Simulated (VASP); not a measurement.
## TiO2: X-ray absorption with a core hole

Aim: an X-ray absorption edge of TiO2 by the supercell core-hole method. The cell has space group C2/c, a computed entry that need not be the common form of this compound. The start is a computed cell from the Materials Project.

Program: VASP 6.6.1. Level of theory: LDA, no spin polarisation; plane waves and PAW (Ti_sv, O), in the first sound run; inputs show where later runs differ. Results are calculated unless marked as measured.

## Step 1: The host crystal

Symmetry: C2/c, No. 15, monoclinic system. The conventional cell has a = 5.412 Å, b = 5.413 Å, c = 5.472 Å, α = 90.00°, β = 118.77°, γ = 90.00°. Nearest to Ti lie 6 O at 1.93 to 2.00 Å. O has 3 Ti at 1.93 to 2.00 Å nearest. Farther neighbours and most contacts between anions are not listed.

Structure file:

```cif
data_structure
_symmetry_space_group_name_H-M 'P 1'
_symmetry_Int_Tables_number 1
_cell_length_a 3.8273
_cell_length_b 3.8273
_cell_length_c 5.4720
_cell_angle_alpha 109.893
_cell_angle_beta 109.893
_cell_angle_gamma 90.013
_cell_volume 70.26
loop_
_atom_site_label
_atom_site_type_symbol
_atom_site_fract_x
_atom_site_fract_y
_atom_site_fract_z
_atom_site_occupancy
Ti1 Ti 0.13411 0.86589 0.25000 1
Ti2 Ti 0.86589 0.13411 0.75000 1
O3 O 0.33122 0.08876 0.66715 1
O4 O 0.66878 0.91124 0.33285 1
O5 O 0.91124 0.66878 0.83285 1
O6 O 0.08876 0.33122 0.16715 1
```

## Step 2: Relaxation

The atoms are relaxed first inside the given cell, which is kept (ISIF = 2), since core levels depend on the positions.

INCAR reads:

```
SYSTEM = TiO2
PREC = Accurate
ENCUT = 520
EDIFF = 1E-06
NELM = 100
ISMEAR = 0
SIGMA = 0.05
LREAL = .FALSE.
ALGO = Normal
GGA = CA
NBANDS = 30
LASPH = .TRUE.
LWAVE = .FALSE.
LCHARG = .FALSE.
KPAR = 8
IBRION = 2
NSW = 60
ISIF = 2
EDIFFG = -0.01
```

POSCAR reads:

```
TiO2
1.0
    2.7060340000     -2.7066550000      0.0000000000
    2.7060340000      2.7066550000      0.0000000000
   -2.6335310000      0.0000000000      4.7966370000
Ti O
2 4
Direct
    0.1341100000      0.8658900000      0.2500000000
    0.8658900000      0.1341100000      0.7500000000
    0.3312210000      0.0887550000      0.6671490000
    0.6687790000      0.9112450000      0.3328510000
    0.9112450000      0.6687790000      0.8328510000
    0.0887550000      0.3312210000      0.1671490000
```

KPOINTS reads:

```
Automatic mesh
0
Gamma
6 6 4
0 0 0
```

The projector-augmented-wave data sets are Ti_sv and O (PBE family, release 64).

Command:

```bash
mpirun -np 8 vasp_std
```

What it wrote:

```text
[banner, memory and clock lines left out]
running    8 mpi-ranks, on    1 nodes
 distrk:  each k-point on    1 cores,    8 groups
 distr:  one band on    1 cores,    1 groups

 POSCAR found type information on POSCAR TiO
 POSCAR found :  2 types and       6 ions
|                                                                             |
|           W    W    AA    RRRRR   N    N  II  N    N   GGGG   !!!           |
|           W    W   A  A   R    R  NN   N  II  NN   N  G    G  !!!           |
|           W    W  A    A  R    R  N N  N  II  N N  N  G       !!!           |
|           W WW W  AAAAAA  RRRRR   N  N N  II  N  N N  G  GGG   !            |
|           WW  WW  A    A  R   R   N   NN  II  N   NN  G    G                |
|           W    W  A    A  R    R  N    N  II  N    N   GGGG   !!!           |
|                                                                             |
|     For optimal performance we recommend to set                             |
|       NCORE = 2 up to number-of-cores-per-socket                            |
|     NCORE specifies how many cores store one orbital (NPAR=cpu/NCORE).      |
|     This setting can greatly improve the performance of VASP for DFT.       |
|     The default, NCORE=1 might be grossly inefficient on modern             |
|     multi-core architectures or massively parallel machines. Do your        |
|     Unfortunately you need to use the default for GW and RPA                |
|     calculations (for HF NCORE is supported but not extensively tested      |
|     yet).                                                                   |
|                                                                             |

|                                                                             |
|               ----> ADVICE to this user running VASP <----                  |
|                                                                             |
|     You enforced a specific xc type in the INCAR file but a different       |
|     [... a line on the potential file left out ...]
|     I HOPE YOU KNOW WHAT YOU ARE DOING!                                     |
|                                                                             |

 LDA part: xc-table for (Slater(with rela. corr.)+CA(PZ))
 , standard interpolation
 POSCAR, INCAR and KPOINTS ok, starting setup
 FFT: planning ... GRIDC
 FFT: planning ... GRID_SOFT
 FFT: planning ... GRID
 WAVECAR not read
 entering main loop
       N       E                     dE             d eps       ncg     rms          rms(c)
DAV:   1     0.668509528050E+03    0.66851E+03   -0.24937E+04  2820   0.185E+03
DAV:   2     0.406232340182E+02   -0.62789E+03   -0.59503E+03  3024   0.554E+02
DAV:   3    -0.691006490889E+02   -0.10972E+03   -0.10795E+03  4204   0.206E+02
DAV:   4    -0.751932228301E+02   -0.60926E+01   -0.60861E+01  4148   0.484E+01
DAV:   5    -0.754970600709E+02   -0.30384E+00   -0.30378E+00  3838   0.821E+00    0.312E+01
DAV:   6    -0.597311110386E+02    0.15766E+02   -0.10262E+02  3684   0.957E+01    0.122E+01
DAV:   7    -0.591718372202E+02    0.55927E+00   -0.17332E+01  3588   0.337E+01    0.856E+00
DAV:   8    -0.589674416482E+02    0.20440E+00   -0.35515E+00  3418   0.187E+01    0.366E+00
DAV:   9    -0.588416606812E+02    0.12578E+00   -0.90877E-01  3540   0.877E+00    0.110E+00
DAV:  10    -0.588508703766E+02   -0.92097E-02   -0.10683E-01  3372   0.251E+00    0.528E-01
DAV:  11    -0.588457884195E+02    0.50820E-02   -0.30078E-02  3330   0.107E+00    0.959E-02
DAV:  12    -0.588458931820E+02   -0.10476E-03   -0.19164E-03  3202   0.457E-01    0.132E-01
DAV:  13    -0.588457646857E+02    0.12850E-03   -0.44151E-04  3338   0.215E-01    0.330E-02
DAV:  14    -0.588457611329E+02    0.35528E-05   -0.66903E-05  3962   0.738E-02    0.931E-03
DAV:  15    -0.588457612021E+02   -0.69148E-07   -0.84293E-06  3748   0.275E-02
   1 F= -.58845761E+02 E0= -.58845761E+02  d E =-.588458E+02
 curvature:   0.00 expect dE= 0.000E+00 dE for cont linesearch  0.000E+00
 trial: gam= 0.00000 g(F)=  0.193E-01 g(S)=  0.000E+00 ort = 0.000E+00 (trialstep = 0.100E+01)
 search vector abs. value=  0.193E-01
 bond charge predicted
       N       E                     dE             d eps       ncg     rms          rms(c)
DAV:   1    -0.588499191852E+02   -0.41581E-02   -0.52584E+00  2820   0.160E+01    0.303E-01
DAV:   2    -0.588593747629E+02   -0.94556E-02   -0.10754E-01  2908   0.238E+00    0.255E-01
DAV:   3    -0.588590165178E+02    0.35825E-03   -0.37535E-03  4040   0.402E-01    0.164E-01
DAV:   4    -0.588586272351E+02    0.38928E-03   -0.12939E-03  2952   0.309E-01    0.558E-02
DAV:   5    -0.588586336952E+02   -0.64602E-05   -0.37697E-04  3266   0.150E-01    0.193E-02
DAV:   6    -0.588586284861E+02    0.52091E-05   -0.24196E-05  3466   0.406E-02    0.860E-03
DAV:   7    -0.588586285527E+02   -0.66572E-07   -0.49246E-06  2272   0.144E-02
   2 F= -.58858629E+02 E0= -.58858629E+02  d E =-.128674E-01
[...]
3 F= -.58860046E+02 E0= -.58860046E+02  d E =-.142851E-01
[...]
4 F= -.58860318E+02 E0= -.58860318E+02  d E =-.271680E-03
[...]
5 F= -.58860546E+02 E0= -.58860546E+02  d E =-.499722E-03
[...]
6 F= -.58860732E+02 E0= -.58860732E+02  d E =-.185636E-03
[...]
7 F= -.58861143E+02 E0= -.58861143E+02  d E =-.597407E-03
[...]
8 F= -.58861409E+02 E0= -.58861409E+02  d E =-.863275E-03
 curvature:  -4.68 expect dE=-0.178E-03 dE for cont linesearch -0.745E-05
 ZBRENT: bracketing found
 ZBRENT: interpolating
 opt :   3.8219  next Energy=   -58.861417 (dE=-0.871E-03)
 bond charge predicted
       N       E                     dE             d eps       ncg     rms          rms(c)
DAV:   1    -0.588611449722E+02    0.26501E-03   -0.23547E-02  3334   0.268E+00    0.407E-02
DAV:   2    -0.588614095954E+02   -0.26462E-03   -0.30556E-03  2820   0.403E-01    0.167E-02
DAV:   3    -0.588614169230E+02   -0.73276E-05   -0.10231E-04  3882   0.752E-02    0.100E-02
DAV:   4    -0.588614166019E+02    0.32112E-06   -0.31581E-06  2658   0.185E-02
   9 F= -.58861417E+02 E0= -.58861417E+02  d E =-.870564E-03
 curvature:  -4.75 expect dE=-0.912E-04 dE for cont linesearch -0.219E-06
 trial: gam= 0.16445 g(F)=  0.192E-04 g(S)=  0.000E+00 ort = 0.715E-05 (trialstep = 0.110E+01)
 search vector abs. value=  0.516E-04
 reached required accuracy - stopping structural energy minimisation
```

The job ended after 47 s (8 MPI ranks of Intel Xeon 6975P-C (Granite Rapids), shared host; peak memory 1.8 GiB).

The logs omit lines about the potential files and the build; timing stands in the text.

Parts of OUTCAR (step 2):

```text
ion  position               nearest neighbor table
   1  0.134  0.866  0.250-   4 1.93   6 1.93   6 1.98   4 1.98   3 2.00   5 2.00
   2  0.866  0.134  0.750-   5 1.93   3 1.93   5 1.98   3 1.98   6 2.00   4 2.00
   3  0.331  0.089  0.667-   2 1.93   2 1.98   1 2.00
   4  0.669  0.911  0.333-   1 1.93   1 1.98   2 2.00
   5  0.911  0.669  0.833-   2 1.93   2 1.98   1 2.00
   6  0.089  0.331  0.167-   1 1.93   1 1.98   2 2.00

  LATTYP: Found a base centered monoclinic cell.
 ALAT       =     5.4120680000
 B/A-ratio  =     1.0002294871
 C/A-ratio  =     1.0110809974
 COS(beta)  =    -0.4812705001

 Subroutine GETGRP returns: Found  4 space group operations
 (whereof  2 operations were pure point group operations)

The static configuration has the point symmetry S_2 .
 The point group associated with its full space group is C_2h.

 Found     47 irreducible k-points:

   k-points           NKPTS =     47   k-points in BZ     NKDIM =     47   number of bands    NBANDS=     30

   dimension x,y,z NGX =    28 NGY =   28 NGZ =   42
   dimension x,y,z NGXF=    56 NGYF=   56 NGZF=   84

   ENCUT  =  520.0 eV  38.22 Ry    6.18 a.u.   7.12  7.12 10.17*2*pi/ulx,y,z

   NELECT =      48.0000    total number of electrons

 k-points in reciprocal lattice and weights: Automatic mesh
   0.00000000  0.00000000  0.00000000       0.007
   0.16666667  0.00000000  0.00000000       0.028
   0.33333333  0.00000000  0.00000000       0.028
   0.50000000  0.00000000  0.00000000       0.014
   0.16666667  0.16666667  0.00000000       0.014
   0.33333333  0.16666667  0.00000000       0.028
   0.50000000  0.16666667  0.00000000       0.028
  -0.33333333  0.16666667  0.00000000       0.028
  -0.16666667  0.16666667  0.00000000       0.014
[...]
-0.33333333  0.33333333  0.50000000       0.014
   0.50000000  0.50000000  0.50000000       0.007

 average (electrostatic) potential at core
       1 -77.1982       2 -77.1982       3 -70.5224       4 -70.5224       5 -70.5224
       6 -70.5224

 E-fermi :   2.9405

 k-point     1 :       0.0000    0.0000    0.0000
  band No.  band energies     occupation
    ...
     20       1.9719      2.00000
     21       1.9799      2.00000
     22       1.9934      2.00000
     23       2.2972      2.00000
     24       2.2975      2.00000
     25       4.6871      0.00000
     26       5.4192      0.00000
     27       6.5703      0.00000
     28       6.5713      0.00000
     29       6.5956      0.00000
    ...

 k-point     2 :       0.1667    0.0000    0.0000
  band No.  band energies     occupation
    ...
     20       1.4309      2.00000
     21       1.7554      2.00000
     22       1.9840      2.00000
     23       2.0292      2.00000
     24       2.2982      2.00000
     25       5.2384      0.00000
     26       5.5188      0.00000
     27       6.0499      0.00000
     28       6.2742      0.00000
     29       6.4983      0.00000
    ...

 k-point     3 :       0.3333    0.0000    0.0000
  band No.  band energies     occupation
    ...
     20       0.8913      2.00000
     21       1.1225      2.00000
     22       1.9027      2.00000
     23       1.9385      2.00000
     24       2.1662      2.00000
     25       5.6443      0.00000
     26       5.9517      0.00000
     27       6.0705      0.00000
     28       6.1729      0.00000
     29       6.4988      0.00000
    ...

  Total       -5.2496754     -5.2531836     -3.7132659      0.0000000      0.0000000     -0.3613649
  in kB     -119.7043780   -119.7843724    -84.6707930      0.0000000      0.0000000     -8.2399309
  external PRESSURE =    -108.0531811 kB  Pullay stress =       0.0000000 kB

  energy-cutoff  :      520.00
  volume of cell :       70.26
      direct lattice vectors                 reciprocal lattice vectors
     2.706034000 -2.706655000  0.000000000     0.184772253 -0.184729860  0.101446796
     2.706034000  2.706655000  0.000000000     0.184772253  0.184729860  0.101446796
    -2.633531000  0.000000000  4.796637000     0.000000000  0.000000000  0.208479399

 POSITION                                       TOTAL-FORCE (eV/Angst)
 -----------------------------------------------------------------------------------
      2.04765      2.01171      1.19916         0.000000      0.002761      0.000000
      0.73089     -2.01171      3.59748         0.000000     -0.002761      0.000000
     -0.62313     -0.66244      3.17961        -0.006294      0.002452     -0.007070
      3.40166      0.66244      1.61703         0.006294     -0.002452      0.007070
      2.08490     -0.66244      4.01535         0.006294      0.002452      0.007070
      0.69364      0.66244      0.78129        -0.006294     -0.002452     -0.007070
 -----------------------------------------------------------------------------------
    total drift:                                0.000000      0.000000     -0.000000

  FREE ENERGIE OF THE ION-ELECTRON SYSTEM (eV)
  ---------------------------------------------------
  free  energy   TOTEN  =       -58.8614166019 eV

  energy  without entropy=      -58.8614166019  energy(sigma->0) =      -58.86141660

 reached required accuracy - stopping structural energy minimisation

[... 3 further parts left out ...]
```

CONTCAR:

```
TiO2
   1.00000000000000
     2.7060339999999998   -2.7066550000000000    0.0000000000000000
     2.7060339999999998    2.7066550000000000    0.0000000000000000
    -2.6335310000000001    0.0000000000000000    4.7966369999999996
  Ti              O
     2     4
Direct
     0.1283766309980273    0.8716233690019727    0.2500000000000000
     0.8716233690019727    0.1283766309980273    0.7500000000000000
     0.3297972680665487    0.0850523616513492    0.6628830963052446
     0.6702027319334514    0.9149476383486507    0.3371169036947555
     0.9149476383486507    0.6702027319334514    0.8371169036947554
     0.0850523616513492    0.3297972680665487    0.1628830963052446
```

The PAW data sets were made with PBE, though LDA sets exist; this is a small mismatch. The run keeps the 4 symmetry operations of its start, so it cannot find a distortion of lower symmetry.

Relaxation path:

| step | energy less that of the first step (eV) | largest force (eV/Å) |
| --- | --- | --- |
| 1 | 0.0000 | 0.3129 |
| 2 | -0.0129 | 0.0993 |
| 3 | -0.0143 | 0.0463 |
| 4 | -0.0146 | 0.0417 |
| 5 | -0.0148 | 0.0420 |
| 6 | -0.0150 | 0.0361 |
| 7 | -0.0154 | 0.0202 |
| 8 | -0.0156 | 0.0140 |
| 9 | -0.0157 | 0.0098 |

The atoms that moved most (Å):

| atom | dx | dy | dz | length |
| --- | --- | --- | --- | --- |
| Ti1 | 0.000 | 0.031 | 0.000 | 0.031 |
| Ti2 | 0.000 | -0.031 | 0.000 | 0.031 |
| O5 | 0.003 | -0.006 | 0.020 | 0.022 |
| O3 | -0.003 | -0.006 | -0.020 | 0.022 |
| O4 | 0.003 | 0.006 | 0.020 | 0.022 |
| O6 | -0.003 | 0.006 | -0.020 | 0.022 |

Final coordinates:

```xyz
6
Lattice="2.7060 -2.7067 0.0000 2.7060 2.7067 0.0000 -2.6335 0.0000 4.7966" Properties=species:S:1:pos:R:3 pbc="T T T"
Ti    2.0477    2.0117    1.1992
Ti    0.7309   -2.0117    3.5975
O    -0.6231   -0.6624    3.1796
O     3.4017    0.6624    1.6170
O     2.0849   -0.6624    4.0153
O     0.6936    0.6624    0.7813
```

Numbers from this step:

```yaml
free_energy_toten: -58.8614 eV
fermi_energy: 2.941 eV
pressure: -10.81 GPa
```

At LDA, with these data sets, the largest force is down to 0.0098 eV/Å.

(Part 1 of 4 ends here.)

[Lines on the potential files, build, host, timing and source positions are cut from VASP's logs without a mark.]

[Logs are printed without paths, hosts, clocks, repeated set-up lines and the standing remarks that a program may print on its own settings, such as how far it seeks lower states.]

[Hosts, paths, dates, database ids (printed as entryN), source tags and the programs' standing remarks are cut or masked in the printed files.]
